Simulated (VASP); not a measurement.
VASP runs on GePd (space group Pnma) share one base input (PBEsol GGA, plane waves, VASP's PBE PAW potentials (set 64)) and change the settings named in each case.

**POSCAR**
```
GePd
1
    5.7835700000     0.0000000000     0.0000000000
    0.0000000000     3.5492600000     0.0000000000
    0.0000000000     0.0000000000     6.2961500000
Ge Pd
4 4
Direct
  0.8146000000   0.7500000000   0.5778100000
  0.1854000000   0.2500000000   0.4221900000
  0.6854000000   0.2500000000   0.0778100000
  0.3146000000   0.7500000000   0.9221900000
  0.9962200000   0.7500000000   0.1909900000
  0.0037800000   0.2500000000   0.8090100000
  0.5037800000   0.2500000000   0.6909900000
  0.4962200000   0.7500000000   0.3090100000
```

File KPOINTS:
```
Automatic mesh
0
Gamma
  3 5 3
```

**INCAR**
```
SYSTEM = GePd
PREC = Accurate; ENCUT = 300; LREAL = F
LASPH = T
EDIFF = 1E-6; NELM = 100; ALGO = Normal
LMAXMIX = 4
ISMEAR = 0; SIGMA = 0.272
GGA = PS
ISIF = 2
LWAVE = F; LCHARG = F
```

POTCAR, in this order: Ge_d Pd (PBE.64 set). Program: vasp_std.

Task: The input is changed, and against the base run the pressure falls by 3.46 GPa; the largest force increases by 0.069 eV/Å. What was changed between the two runs?
A) GGA_COMPAT = .FALSE., LNONCOLLINEAR = .TRUE., LSORBIT = .TRUE., MAGMOM = 0.0 0.0 0.0 0.0 0.0 0.0 0.0 0.0 0.0 0.0 0.0 0.0 0.0 0.0 0.0 0.0 0.0 0.0 0.0 0.0 0.0 0.0 0.0 0.0, program vasp_ncl
B) KPOINTS 2×3×2 Γ-centred mesh
C) GGA removed, POTCAR Ge_d Pd (LDA.64 set)

Result: C, GGA removed, POTCAR Ge_d Pd (LDA.64 set)

At this cut-off the stress carries a Pulay error, which pulls relaxed volumes low.

The structure comes from a computed database's GePd entry (Pnma); how it stands against other phases isn't given here. The cell was not relaxed at this level, forces remain on its atoms, and it may have been scaled.
